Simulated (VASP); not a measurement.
# FeAg2SnS4 (P1) in VASP: single point with r2SCAN

Aim: the single point of FeAg2SnS4 with r2SCAN.

Program: VASP 6.6.1. These are calculated values, not measurements. Logs are shortened: lines on timing, memory, paths and dates and some standing lists are left out, and cuts for length are marked.

## (1) The cell of the first run

The typed cell holds 8 atoms: a = 5.817 Å, b = 5.822 Å, c = 6.921 Å, α = 65.10°, β = 65.10°, γ = 90.00°.

## (2) Single point, r2SCAN

Input file POSCAR:

```
FeAg2SnS4
1.0
    0.0001050000      5.8174440000     -0.0027170000
    5.8224770000      0.0001050000     -0.0013540000
    2.9125840000      2.9113680000     -5.5620650000
Fe Sn Ag S
1 1 2 4
Direct
    0.9948880000      0.9934980000      0.0019870000
    0.4960220000      0.4892270000      0.0044140000
    0.2614240000      0.7471550000      0.4911320000
    0.7342140000      0.2481180000      0.4996570000
    0.3752790000      0.3755400000      0.7373830000
    0.6063280000      0.1034570000      0.2735840000
    0.8881970000      0.9085290000      0.7281140000
    0.1268630000      0.6295290000      0.2611570000
```

Input file INCAR.step1:

```
SYSTEM = FeAg2SnS4
PREC = Accurate
ENCUT = 520
ISMEAR = -5
SIGMA = 0.1
LREAL = .FALSE.
LASPH = .TRUE.
NELM = 100
LMAXMIX = 4
GGA = PE
ALGO = Normal
EDIFF = 1E-4
LWAVE = .TRUE.
LCHARG = .FALSE.
```

Input file INCAR.step2:

```
SYSTEM = FeAg2SnS4
PREC = Accurate
ENCUT = 520
EDIFF = 1E-6
ISMEAR = -1
SIGMA = 0.1
LREAL = .FALSE.
LASPH = .TRUE.
NELM = 100
ALGO = Normal
ISIF = 2
LWAVE = .FALSE.
LCHARG = .FALSE.
LMAXMIX = 4
METAGGA = R2SCAN
LMIXTAU = .TRUE.
LORBIT = 11
ISTART = 1
```

Input file KPOINTS:

```
Automatic mesh
0
Gamma
  4 4 3
  0.5 0 0
```

Potentials or basis: VASP PAW PBE potentials, release 64 (Fe, Sn_d, Ag, S).

On the command line:

```
$ cat potpaw_PBE.64/Fe/POTCAR potpaw_PBE.64/Sn_d/POTCAR potpaw_PBE.64/Ag/POTCAR potpaw_PBE.64/S/POTCAR > POTCAR
$ cp INCAR.step1 INCAR
$ mpirun -np 1 vasp_std > vasp.out
$ cp INCAR.step2 INCAR
$ mpirun -np 1 vasp_std > vasp.out
```

OUTCAR:

```text
SYSTEM = FeAg2SnS4
   PREC = Accurate
   ENCUT = 520
   EDIFF = 1E-6
   ISMEAR = -1
   LREAL = .FALSE.
   LASPH = .TRUE.
   NELM = 100
   ISIF = 2
   METAGGA = R2SCAN
   LORBIT = 11
   ISTART = 1

 ion  position               nearest neighbor table
   1  0.995  0.993  0.002-   7 2.45   8 2.50   5 2.52   6 2.55
   2  0.496  0.489  0.004-   6 2.53   8 2.54   5 2.54   7 2.69
   3  0.261  0.747  0.491-   6 2.33   8 2.36   5 2.42   7 2.57
   4  0.734  0.248  0.500-   5 2.40   7 2.40   6 2.41   8 2.57
   5  0.375  0.376  0.737-   4 2.40   3 2.42   1 2.52   2 2.54
   6  0.606  0.103  0.274-   3 2.33   4 2.41   2 2.53   1 2.55
   7  0.888  0.909  0.728-   4 2.40   1 2.45   3 2.57   2 2.69
   8  0.127  0.630  0.261-   3 2.36   1 2.50   2 2.54   4 2.57

  LATTYP: Found a triclinic cell.
 ALAT       =     6.9141357861
 B/A-ratio  =     0.8421120641
 C/A-ratio  =     0.8413842041
 COS(alpha) =     0.0000361913
 COS(beta)  =     0.4199566613
 COS(gamma) =     0.4206972389

  Lattice vectors:

 A1 = (   2.9099980000,   2.9061810000,   5.5579940000)
 A2 = (   5.8224770000,   0.0001050000,  -0.0013540000)
 A3 = (   0.0001050000,   5.8174440000,  -0.0027170000)

Analysis of symmetry for initial positions (statically):
=====================================================================
 Subroutine PRICEL returns:
 Original cell was already a primitive cell.

 Routine SETGRP: Setting up the symmetry group for a
 triclinic supercell.

 Subroutine GETGRP returns: Found  1 space group operations
 (whereof  1 operations were pure point group operations)
 out of a pool of  2 trial point group operations.

The static configuration has the point symmetry C_1 .

Analysis of symmetry for dynamics (positions and initial velocities):
=====================================================================
 Subroutine PRICEL returns:
 Original cell was already a primitive cell.

 Routine SETGRP: Setting up the symmetry group for a
 triclinic supercell.

 Subroutine GETGRP returns: Found  1 space group operations
 (whereof  1 operations were pure point group operations)
 out of a pool of  2 trial point group operations.

The dynamic configuration has the point symmetry C_1 .

 Subroutine INISYM returns: Found  1 space group operations
 (whereof  1 operations are pure point group operations),
 and found     1 'primitive' translations

----------------------------------------------------------------------------------------

                                     Primitive cell

  volume of cell :     188.3289

  direct lattice vectors                    reciprocal lattice vectors
     0.000105000  5.817444000 -0.002717000     0.000017830  0.171938836  0.090007786
     5.822477000  0.000105000 -0.001354000     0.171769131  0.000038918  0.089967544
     2.912584000  2.911368000 -5.562065000    -0.000041823 -0.000083999 -0.179855210

  length of vectors
     5.817444635  5.822477158  6.920677442     0.194073092  0.193904086  0.179855234

  position of ions in fractional coordinates (direct lattice)
     0.994888000  0.993498000  0.001987000
     0.496022000  0.489227000  0.004414000
     0.261424000  0.747155000  0.491132000
     0.734214000  0.248118000  0.499657000
     0.375279000  0.375540000  0.737383000
     0.606328000  0.103457000  0.273584000
     0.888197000  0.908529000  0.728114000
     0.126863000  0.629529000  0.261157000

  ion indices of the primitive-cell ions
   primitive index   ion index
                 1           1
                 2           2
                 3           3
                 4           4
                 5           5
                 6           6
                 7           7
                 8           8

----------------------------------------------------------------------------------------

 KPOINTS: Automatic mesh

Automatic generation of k-mesh.
 Grid dimensions read from file:
 generate k-points for:    4    4    3

 Generating k-lattice:

  Cartesian coordinates                     Fractional coordinates (reciprocal lattice)
     0.000004458  0.042984709  0.022501947     0.250000000  0.000000000  0.000000000
     0.042942283  0.000009730  0.022491886     0.000000000  0.250000000 -0.000000000
    -0.000013941 -0.000028000 -0.059951737     0.000000000  0.000000000  0.333333333

  Length of vectors
     0.048518273  0.048476022  0.059951745

  Shift w.r.t. Gamma in fractional coordinates (k-lattice)
     0.500000000  0.000000000  0.000000000

 Subroutine IBZKPT returns following result:
 ===========================================

 Found     24 irreducible k-points:

 Following reciprocal coordinates:
            Coordinates               Weight
  0.125000  0.000000  0.000000      2.000000
  0.375000  0.000000  0.000000      2.000000
  0.125000  0.250000  0.000000      2.000000
  0.375000  0.250000  0.000000      2.000000
 -0.375000  0.250000 -0.000000      2.000000
 -0.125000  0.250000 -0.000000      2.000000
[... 16 lines left out ...]
 -0.375000 -0.250000  0.333333      2.000000
 -0.125000 -0.250000  0.333333      2.000000
   k-points           NKPTS =     24   k-points in BZ     NKDIM =     24   number of bands    NBANDS=     40
   number of dos      NEDOS =    301   number of ions     NIONS =      8
   total plane-waves  NPLWV = 124416
   dimension x,y,z NGX =    48 NGY =   48 NGZ =   54
   dimension x,y,z NGXF=    96 NGYF=   96 NGZF=  108
   ions per type =               1   1   2   4
   NGX,Y,Z   is equivalent  to a cutoff of  13.72, 13.71, 12.97 a.u.
   NGXF,Y,Z  is equivalent  to a cutoff of  27.43, 27.41, 25.94 a.u.
 SYSTEM =  FeAg2SnS4
   PREC   = accura    normal or accurate (medium, high low for compatibility)
   ISTART =      1    job   : 0-new  1-cont  2-samecut
   ICHARG =      0    charge: 1-file 2-atom 10-const
   ISPIN  =      1    spin polarized calculation?
   LNONCOLLINEAR =      F non collinear calculations
   LSORBIT =      F    spin-orbit coupling
   LASPH  =      T    aspherical Exc in radial PAW
   ENCUT  =  520.0 eV  38.22 Ry    6.18 a.u.  10.82 10.83 12.87*2*pi/ulx,y,z
   NELM   =    100;   NELMIN=  2; NELMDL=  0     # of ELM steps
   EDIFF  = 0.1E-05   stopping-criterion for ELM
   LREAL  =      F    real-space projection
   EDIFFG = 0.1E-04   stopping-criterion for IOM
   NSW    =      0    number of steps for IOM
   IBRION =     -1    ionic relax: 0-MD 1-quasi-New 2-CG
   NFREE  =      0    steps in history (QN), initial steepest desc. (CG)
   ISIF   =      2    stress and relaxation
   ISYM   =      2    0-nonsym 1-usesym 2-fastsym
   POTIM  = 0.5000    time-step for ionic-motion
   TEBEG  =    0.0;   TEEND  =   0.0 temperature during run
   PSTRESS=    0.0 pullay stress
   NELECT =      68.0000    total number of electrons
   NUPDOWN=      -1.0000    fix difference up-down
   EMIN   =  10.00;   EMAX   =-10.00  energy-range for DOS
   EFERMI =   0.00;   METHOD = LEGACY
   ISMEAR =    -1;   SIGMA  =   0.10  broadening in eV -4-tet -1-fermi 0-gaus
   EFERMI_NEDOS =   21; number of points for ismear=-14 and -15
   IALGO  =     38    algorithm
   IMIX   =      4    mixing-type and parameters
     AMIX     =   0.40;   BMIX     =  1.00
     AMIX_MAG =   1.60;   BMIX_MAG =  1.00
  volume/ion in A,a.u.               =      23.54       158.86
  Fermi-wavevector in a.u.,A,eV,Ry     =   1.165750  2.202948 18.489956  1.358973
  Thomas-Fermi vector in A             =   2.302272
   LORBIT       =     11    0 simple, 1 ext, 2 COOP (PROOUT), +10 PAW based schemes
   METAGGA = R2SCAN    functional components
   LHFCALC =     F    Hartree Fock is set to
   AEXX    =    0.0000 exact exchange contribution
   IVDW    =     0    specifies the selected vdW correction
   LEPSILON=     F    determine dielectric tensor
   LRPA    =     F    only Hartree local field effects (RPA)
 non-spin polarized calculation
  energy-cutoff  :      520.00
  volume of cell :      188.33
 maximum number of plane-waves:      5092
 NGX is ok and might be reduce to    48
   NGX = 21   NGY = 21   NGZ = 25

 number of electron      68.0000001 magnetization

 Free energy of the ion-electron system (eV)
  ---------------------------------------------------
  ext. energy  EPLUGINS =         0.00000000
  ---------------------------------------------------
  free energy    TOTEN  =      -113.13654424 eV

  energy without entropy =     -112.89143870  energy(sigma->0) =     -113.01399147

 E-fermi :   4.2595     XC(G=0):  -9.9475

 val. band max:        4.2440938552   @ k =  -0.3750  -0.2500   0.3333
 cond. band min:       4.3142441128   @ k =   0.3750   0.0000   0.3333
 fundamental gap:      0.0701502576
 Fermi energy:         4.2595168134

 k-point     1 :       0.1250    0.0000    0.0000
  band No.  band energies     occupation
      1     -18.6129      2.00000
      2     -18.6020      2.00000
      3     -18.5905      2.00000
      4     -18.5501      2.00000
      5     -18.5329      2.00000
      6     -10.2458      2.00000
[... 32 lines left out ...]
     39       7.5301      0.00000
     40       7.8996      0.00000

 k-point     2 :       0.3750    0.0000    0.0000
  band No.  band energies     occupation
      1     -18.6130      2.00000
      2     -18.6021      2.00000
      3     -18.5906      2.00000
      4     -18.5500      2.00000
      5     -18.5328      2.00000
      6     -10.0436      2.00000
[... 32 lines left out ...]
     39       7.8112      0.00000
     40       7.9779      0.00000

 k-point     3 :       0.1250    0.2500    0.0000
  band No.  band energies     occupation
      1     -18.6129      2.00000
      2     -18.6021      2.00000
      3     -18.5906      2.00000
      4     -18.5501      2.00000
      5     -18.5328      2.00000
      6     -10.0932      2.00000
[... 32 lines left out ...]
     39       7.4982      0.00000
     40       7.8608      0.00000

 k-point     4 :       0.3750    0.2500    0.0000
  band No.  band energies     occupation
      1     -18.6130      2.00000
      2     -18.6022      2.00000
      3     -18.5906      2.00000
      4     -18.5500      2.00000
      5     -18.5327      2.00000
      6      -9.9331      2.00000
[... 32 lines left out ...]
     39       7.8422      0.00000
     40       7.9780      0.00000
[... 772 lines left out ...]
     39       7.6083      0.00000
     40       7.9635      0.00000

 k-point    23 :      -0.3750   -0.2500    0.3333
  band No.  band energies     occupation
      1     -18.6129      2.00000
      2     -18.6022      2.00000
      3     -18.5907      2.00000
      4     -18.5500      2.00000
      5     -18.5327      2.00000
      6      -9.8545      2.00000
[... 32 lines left out ...]
     39       7.6412      0.00000
     40       7.9385      0.00000

 k-point    24 :      -0.1250   -0.2500    0.3333
  band No.  band energies     occupation
      1     -18.6128      2.00000
      2     -18.6021      2.00000
      3     -18.5906      2.00000
      4     -18.5501      2.00000
      5     -18.5328      2.00000
      6      -9.8788      2.00000
[... 32 lines left out ...]
     39       7.1958      0.00000
     40       7.4654      0.00000

------------------------ aborting loop because EDIFF is reached ----------------------------------------

  FORCE on cell =-STRESS in cart. coord.  units (eV):
  Direction    XX          YY          ZZ          XY          YZ          ZX
  --------------------------------------------------------------------------------------
  -------------------------------------------------------------------------------------
  Total       -3.3134523     -3.2881096     -4.4509282     -0.1602873     -0.8439316      0.0013365
  in kB      -28.1886533    -27.9730545    -37.8655439     -1.3636177     -7.1796097      0.0113698
  external PRESSURE =     -31.3424172 kB  Pullay stress =       0.0000000 kB

 VOLUME and BASIS-vectors are now :
 -----------------------------------------------------------------------------
  energy-cutoff  :      520.00
  volume of cell :      188.33
      direct lattice vectors                 reciprocal lattice vectors
     0.000105000  5.817444000 -0.002717000     0.000017830  0.171938836  0.090007786
     5.822477000  0.000105000 -0.001354000     0.171769131  0.000038918  0.089967544
     2.912584000  2.911368000 -5.562065000    -0.000041823 -0.000083999 -0.179855210

 POSITION                                       TOTAL-FORCE (eV/Angst)
 -----------------------------------------------------------------------------------
      5.79051      5.79359     -0.01510         0.053039      0.027730     -0.083866
      2.86142      2.89848     -0.02656         0.436423      0.216407      0.251716
      5.78078      2.95076     -2.73343         0.068928     -0.391032     -0.664521
      2.90003      5.72596     -2.78146         0.226401      0.302132      0.334859
      4.33430      4.33000     -4.10290        -0.524144     -0.871709     -1.875560
      1.39928      4.32379     -1.52348        -0.116419      1.120597      2.322253
      7.41068      7.28694     -4.05346        -0.068974      0.944977     -2.014382
      4.42607      1.49841     -1.45377        -0.075255     -1.349103      1.729502
 -----------------------------------------------------------------------------------
    total drift:                               -0.000265     -0.000102     -0.000372

  FREE ENERGIE OF THE ION-ELECTRON SYSTEM (eV)
  ---------------------------------------------------
  free  energy   TOTEN  =      -113.1365442416 eV

  energy  without entropy=     -112.8914387017  energy(sigma->0) =     -113.01399147

 total charge

# of ion       s       p       d       tot
------------------------------------------
    1        0.282   0.240   6.198   6.720
    2        1.145   0.934  10.043  12.122
    3        0.403   0.396   9.206  10.005
    4        0.388   0.368   9.209   9.965
    5        1.330   2.340   0.000   3.670
    6        1.331   2.346   0.000   3.677
    7        1.334   2.315   0.000   3.648
    8        1.330   2.342   0.000   3.672
--------------------------------------------------
tot          7.543  11.281  34.655  53.479
```

Wall time 20 min (1 thread of Intel Xeon Platinum 8259CL at 2.50GHz (Skylake/Cascade Lake), shared host); peak memory 0.48 GiB.

Results:

```yaml
Free_energy: -113.1365 eV
Pressure: -3.1 GPa
Largest_force: 2.581 eV/Å
Band_gap_on_the_k_mesh: zero (bands 34 and 35 overlap by 0.01 eV)
Valence_electrons_inside_the_program's_atomic_spheres: Fe 6.72; Sn 12.12; Ag 10.01, 9.96; S 3.67, 3.68, 3.65 (each value once)
```

Forces in eV/Å, atoms in the order of the input:
```
Fe   0.053  0.028 -0.084
Sn   0.436  0.216  0.252
Ag   0.069 -0.391 -0.665
Ag   0.226  0.302  0.335
S   -0.524 -0.872 -1.876
S   -0.116  1.121  2.322
S   -0.069  0.945 -2.014
S   -0.075 -1.349  1.730
```

Stress tensor (GPa, compression positive):
```
-2.82 -0.14  0.00
-0.14 -2.80 -0.72
 0.00 -0.72 -3.79
```

Levels at points of the mesh, in eV from the Fermi level:
```csv
k point,band 30,band 31,band 32,band 33,band 34,band 35,band 36,band 37,band 38,band 39
"(0.12, 0.00, 0.00)",-1.29,-1.19,-1.09,-0.66,-0.02,0.40,0.55,0.67,2.53,3.27
```

Caveat: the cell stands under tension; the PAW data sets were made with another functional, which shifts forces and pressure a little; spin-orbit coupling is left out, which moves the levels of the heavy elements; the run has no spin polarisation. Spin polarisation is off, so any magnetic state and its effect on volume and gap are missing.

The gap in the log of VASP goes by the Fermi energy; the results here count the filled bands.